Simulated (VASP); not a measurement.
OSZICAR of a VASP run on AuZn:

**OSZICAR**
```
       N       E                     dE             d eps       ncg     rms          rms(c)
DAV:   1     0.131388975142E+04    0.13139E+04   -0.63733E+04  3888   0.154E+03
DAV:   2     0.127349832336E+03   -0.11865E+04   -0.11110E+04  3944   0.407E+02
DAV:   3    -0.285737205447E+02   -0.15592E+03   -0.14908E+03  4168   0.152E+02
DAV:   4    -0.348281981064E+02   -0.62545E+01   -0.61804E+01  4296   0.336E+01
DAV:   5    -0.349352648955E+02   -0.10707E+00   -0.10696E+00  4992   0.338E+00    0.189E+01
DAV:   6    -0.321956020731E+02    0.27397E+01   -0.98202E+00  4320   0.241E+01    0.135E+01
DAV:   7    -0.325783239507E+02   -0.38272E+00   -0.55580E+00  5048   0.368E+01    0.684E+00
DAV:   8    -0.326029288709E+02   -0.24605E-01   -0.56573E+00  5520   0.386E+01    0.501E+00
DAV:   9    -0.319249086457E+02    0.67802E+00   -0.21135E+00  5464   0.162E+01    0.820E-01
DAV:  10    -0.319549984054E+02   -0.30090E-01   -0.51124E-01  4064   0.416E+00    0.626E-01
DAV:  11    -0.319545802814E+02    0.41812E-03   -0.27960E-02  4560   0.116E+00    0.405E-01
DAV:  12    -0.319543673145E+02    0.21297E-03   -0.24559E-03  4368   0.448E-01    0.353E-01
DAV:  13    -0.319539387994E+02    0.42852E-03   -0.17042E-03  4952   0.779E-01    0.116E-01
DAV:  14    -0.319542004719E+02   -0.26167E-03   -0.14360E-03  4968   0.379E-01    0.619E-02
DAV:  15    -0.319542473795E+02   -0.46908E-04   -0.76377E-04  4392   0.367E-01    0.254E-02
DAV:  16    -0.319542821829E+02   -0.34803E-04   -0.72404E-05  3664   0.758E-02    0.202E-02
DAV:  17    -0.319543296336E+02   -0.47451E-04   -0.23077E-05  2936   0.833E-02    0.118E-02
DAV:  18    -0.319543717711E+02   -0.42138E-04   -0.88602E-06  2552   0.303E-02    0.498E-03
DAV:  19    -0.319543960649E+02   -0.24294E-04   -0.40167E-06  2528   0.127E-02    0.279E-03
DAV:  20    -0.319544045546E+02   -0.84896E-05   -0.17120E-06  2368   0.718E-03
   1 F= -.31954405E+02 E0= -.31953437E+02  d E =-.319544E+02
       N       E                     dE             d eps       ncg     rms          rms(c)
DAV:   1    -0.319596088630E+02   -0.52128E-02   -0.20596E+00  3864   0.435E+00    0.725E-02
DAV:   2    -0.319611732781E+02   -0.15644E-02   -0.15859E-02  4720   0.529E-01    0.843E-02
DAV:   3    -0.319611561083E+02    0.17170E-04   -0.49761E-04  4128   0.139E-01    0.659E-02
DAV:   4    -0.319611263475E+02    0.29761E-04   -0.43539E-05  3736   0.900E-02    0.521E-02
DAV:   5    -0.319610979308E+02    0.28417E-04   -0.26463E-04  4432   0.126E-01    0.201E-02
DAV:   6    -0.319610984310E+02   -0.50022E-06   -0.30915E-05  2944   0.940E-02
   2 F= -.31961098E+02 E0= -.31960070E+02  d E =-.669388E-02
       N       E                     dE             d eps       ncg     rms          rms(c)
DAV:   1    -0.319584913001E+02    0.26066E-02   -0.18566E+01  3848   0.131E+01    0.218E-01
DAV:   2    -0.319725818552E+02   -0.14091E-01   -0.14318E-01  4656   0.163E+00    0.251E-01
DAV:   3    -0.319724301456E+02    0.15171E-03   -0.48722E-03  4144   0.484E-01    0.192E-01
DAV:   4    -0.319721875102E+02    0.24264E-03   -0.44862E-04  4688   0.267E-01    0.154E-01
DAV:   5    -0.319718626891E+02    0.32482E-03   -0.21094E-03  5344   0.355E-01    0.558E-02
DAV:   6    -0.319718694793E+02   -0.67902E-05   -0.26339E-04  5064   0.251E-01    0.429E-02
DAV:   7    -0.319718552734E+02    0.14206E-04   -0.67980E-05  3696   0.661E-02    0.288E-02
DAV:   8    -0.319718427330E+02    0.12540E-04   -0.61380E-05  3752   0.482E-02    0.109E-02
DAV:   9    -0.319718420504E+02    0.68262E-06   -0.49246E-06  2208   0.213E-02
   3 F= -.31971842E+02 E0= -.31970642E+02  d E =-.174375E-01
       N       E                     dE             d eps       ncg     rms          rms(c)
DAV:   1    -0.319714160607E+02    0.42667E-03   -0.14526E+00  3848   0.365E+00    0.580E-02
DAV:   2    -0.319725105709E+02   -0.10945E-02   -0.11097E-02  4672   0.439E-01    0.676E-02
DAV:   3    -0.319724962651E+02    0.14306E-04   -0.33584E-04  4208   0.114E-01    0.540E-02
DAV:   4    -0.319724756603E+02    0.20605E-04   -0.26122E-05  3000   0.686E-02    0.436E-02
DAV:   5    -0.319724497407E+02    0.25920E-04   -0.19760E-04  4216   0.107E-01    0.170E-02
DAV:   6    -0.319724505939E+02   -0.85320E-06   -0.22227E-05  2792   0.779E-02
   4 F= -.31972451E+02 E0= -.31971197E+02  d E =-.180460E-01
       N       E                     dE             d eps       ncg     rms          rms(c)
DAV:   1    -0.319740773269E+02   -0.16276E-02   -0.11280E+00  3952   0.347E+00    0.680E-02
DAV:   2    -0.319743203092E+02   -0.24298E-03   -0.25420E-03  4344   0.269E-01    0.549E-02
DAV:   3    -0.319743243421E+02   -0.40329E-05   -0.15815E-04  4200   0.130E-01    0.299E-02
DAV:   4    -0.319743275368E+02   -0.31947E-05   -0.11674E-05  2288   0.549E-02
   5 F= -.31974328E+02 E0= -.31973028E+02  d E =-.187694E-02
       N       E                     dE             d eps       ncg     rms          rms(c)
DAV:   1    -0.319751070847E+02   -0.78274E-03   -0.96489E-01  3968   0.321E+00    0.630E-02
DAV:   2    -0.319753030182E+02   -0.19593E-03   -0.21590E-03  4352   0.262E-01    0.513E-02
DAV:   3    -0.319753090759E+02   -0.60577E-05   -0.16963E-04  4240   0.149E-01    0.288E-02
DAV:   4    -0.319753126467E+02   -0.35708E-05   -0.15155E-05  2528   0.811E-02
   6 F= -.31975313E+02 E0= -.31973994E+02  d E =-.286205E-02
       N       E                     dE             d eps       ncg     rms          rms(c)
DAV:   1    -0.319743426706E+02    0.96641E-03   -0.38612E+00  3952   0.643E+00    0.126E-01
DAV:   2    -0.319751522026E+02   -0.80953E-03   -0.88128E-03  4400   0.558E-01    0.105E-01
DAV:   3    -0.319751781765E+02   -0.25974E-04   -0.75209E-04  4280   0.322E-01    0.592E-02
DAV:   4    -0.319751904184E+02   -0.12242E-04   -0.78485E-05  4040   0.155E-01    0.182E-02
DAV:   5    -0.319751940992E+02   -0.36808E-05   -0.53143E-05  3456   0.122E-01
   7 F= -.31975194E+02 E0= -.31973898E+02  d E =-.274351E-02
       N       E                     dE             d eps       ncg     rms          rms(c)
DAV:   1    -0.319752705114E+02   -0.80093E-04   -0.14619E+00  3944   0.395E+00    0.758E-02
DAV:   2    -0.319755696343E+02   -0.29912E-03   -0.32187E-03  4336   0.306E-01    0.595E-02
DAV:   3    -0.319755773841E+02   -0.77498E-05   -0.20282E-04  4272   0.162E-01    0.313E-02
DAV:   4    -0.319755820484E+02   -0.46643E-05   -0.17771E-05  2536   0.833E-02
   8 F= -.31975582E+02 E0= -.31974260E+02  d E =-.313145E-02
       N       E                     dE             d eps       ncg     rms          rms(c)
DAV:   1    -0.319755494005E+02    0.27984E-04   -0.10857E-01  3952   0.108E+00    0.211E-02
DAV:   2    -0.319755715885E+02   -0.22188E-04   -0.24534E-04  4304   0.856E-02    0.153E-02
DAV:   3    -0.319755712732E+02    0.31530E-06   -0.16321E-05  2568   0.617E-02    0.989E-03
DAV:   4    -0.319755715289E+02   -0.25577E-06   -0.58175E-06  2440   0.511E-02
   9 F= -.31975572E+02 E0= -.31974254E+02  d E =-.312094E-02
       N       E                     dE             d eps       ncg     rms          rms(c)
DAV:   1    -0.319755809006E+02   -0.96274E-05   -0.29929E-02  3952   0.566E-01    0.110E-02
DAV:   2    -0.319755871300E+02   -0.62294E-05   -0.65533E-05  4208   0.473E-02    0.876E-03
DAV:   3    -0.319755872707E+02   -0.14073E-06   -0.48355E-06  2176   0.300E-02    0.488E-03
DAV:   4    -0.319755876695E+02   -0.39885E-06   -0.85002E-07  2088   0.154E-02
  10 F= -.31975588E+02 E0= -.31974269E+02  d E =-.313708E-02
       N       E                     dE             d eps       ncg     rms          rms(c)
DAV:   1    -0.319755471693E+02    0.40101E-04   -0.78671E-01  3840   0.256E+00    0.483E-02
DAV:   2    -0.319762650786E+02   -0.71791E-03   -0.72520E-03  4752   0.376E-01    0.529E-02
DAV:   3    -0.319762502622E+02    0.14816E-04   -0.28329E-04  4208   0.145E-01    0.419E-02
DAV:   4    -0.319762342590E+02    0.16003E-04   -0.24726E-05  2880   0.689E-02    0.351E-02
DAV:   5    -0.319762131110E+02    0.21148E-04   -0.19205E-04  3976   0.725E-02    0.102E-02
DAV:   6    -0.319762134138E+02   -0.30273E-06   -0.92402E-06  2160   0.262E-02
  11 F= -.31976213E+02 E0= -.31974870E+02  d E =-.625744E-03
```

**Question.** Which electronic solver shows in the log?

**Answer.** It is blocked Davidson (ALGO = Normal, or the opening steps of other solvers). The INCAR had ALGO = Normal.

**Question.** Can the final energy be trusted as converged?

**Answer.** The calculation finished and met its thresholds. It stopped with EDIFF = 1E-5, NELM = 100, NSW = 50 and EDIFFG = -0.03 after 11 ionic steps (PBE GGA, plane waves, VASP's PBE PAW potentials (set 64)).

The cell is a thin slab with vacuum, built from AuZn (CsCl type): (110) face.
